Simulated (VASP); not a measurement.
Level of theory: revPBE GGA, VASP's PBE PAW potentials (set 64) (plane waves; VASP).

Input for VASP

**KPOINTS**
```
Automatic mesh
0
Gamma
13 13 13
0 0 0
```

POSCAR:
```
Yb
1
    0.0000000000     2.7695519064     2.7695519064
    2.7695519064     0.0000000000     2.7695519064
    2.7695519064     2.7695519064     0.0000000000
Yb
1
Direct
  0.0000000000   0.0000000000   0.0000000000
```

INCAR:
```
SYSTEM = Yb
PREC = Accurate
ENCUT = 520
EDIFF = 1E-7
NELM = 100
ALGO = Normal
LREAL = .FALSE.
LASPH = .TRUE.
ISMEAR = -5
GGA = RE
LMAXMIX = 6
LWAVE = .FALSE.
LCHARG = .TRUE.
LORBIT = 11
NEDOS = 601
ISIF = 2
```

POTCAR, in this order: Yb_2 (PBE.64 set). Program: vasp_std.

The run wrote:

File OSZICAR:
```
       N       E                     dE             d eps       ncg     rms          rms(c)
DAV:   1     0.303321842808E+01    0.30332E+01   -0.44158E+03  1408   0.861E+02
DAV:   2    -0.120823998472E+01   -0.42415E+01   -0.42261E+01  1664   0.497E+01
DAV:   3    -0.123633153871E+01   -0.28092E-01   -0.28786E-01  1928   0.462E+00
DAV:   4    -0.123640966980E+01   -0.78131E-04   -0.78131E-04  1840   0.189E-01
DAV:   5    -0.123640979026E+01   -0.12046E-06   -0.12046E-06  1896   0.591E-03    0.730E+00
DAV:   6    -0.124699228203E+01   -0.10582E-01   -0.18770E-03  1616   0.402E-01    0.438E+00
DAV:   7    -0.125344099430E+01   -0.64487E-02   -0.41302E-03  1616   0.646E-01    0.635E-02
DAV:   8    -0.125350755004E+01   -0.66556E-04   -0.88728E-05  1552   0.989E-02    0.153E-02
DAV:   9    -0.125351425447E+01   -0.67044E-05   -0.86428E-06  1848   0.322E-02    0.347E-03
DAV:  10    -0.125351318076E+01    0.10737E-05   -0.23373E-06  1480   0.122E-02    0.285E-03
DAV:  11    -0.125351325455E+01   -0.73788E-07   -0.49397E-08  1264   0.216E-03
   1 F= -.12535133E+01 E0= -.12535133E+01  d E =0.000000E+00
```

### OUTCAR
```
------------------------ aborting loop because EDIFF is reached ----------------------------------------
  FORCE on cell =-STRESS in cart. coord.  units (eV):
  Direction    XX          YY          ZZ          XY          YZ          ZX
  --------------------------------------------------------------------------------------
  Total       -0.0352083     -0.0352083     -0.0352083      0.0000000     -0.0000000      0.0000000
  in kB       -1.3276904     -1.3276904     -1.3276904      0.0000000     -0.0000000      0.0000000
  external PRESSURE =      -1.3276904 kB  Pullay stress =       0.0000000 kB
  volume of cell :       42.49
      direct lattice vectors                 reciprocal lattice vectors
     0.000000000  2.769551906  2.769551906    -0.180534620  0.180534620  0.180534620
     2.769551906  0.000000000  2.769551906     0.180534620 -0.180534620  0.180534620
     2.769551906  2.769551906  0.000000000     0.180534620  0.180534620 -0.180534620
 POSITION                                       TOTAL-FORCE (eV/Angst)
 -----------------------------------------------------------------------------------
      0.00000      0.00000      0.00000         0.000000      0.000000     -0.000000
 -----------------------------------------------------------------------------------
    total drift:                               -0.000000     -0.000000     -0.000000
  FREE ENERGIE OF THE ION-ELECTRON SYSTEM (eV)
  ---------------------------------------------------
  free  energy   TOTEN  =        -1.2535132545 eV

  energy  without entropy=       -1.2535132545  energy(sigma->0) =       -1.25351325

 total charge

# of ion       s       p       d       tot
------------------------------------------
    1        0.455   6.229   0.260   6.944
```
(Selected blocks of OUTCAR.)

The 4f electrons are frozen in the core of the lanthanide potential, so the 4f levels are missing from the bands. In divalent Yb, which this potential describes, the 4f shell is full and carries no moment. For a metal the tetrahedron method with Blöchl corrections gives inexact stress and forces.

The compound is Yb in the fcc structure. It was relaxed first.
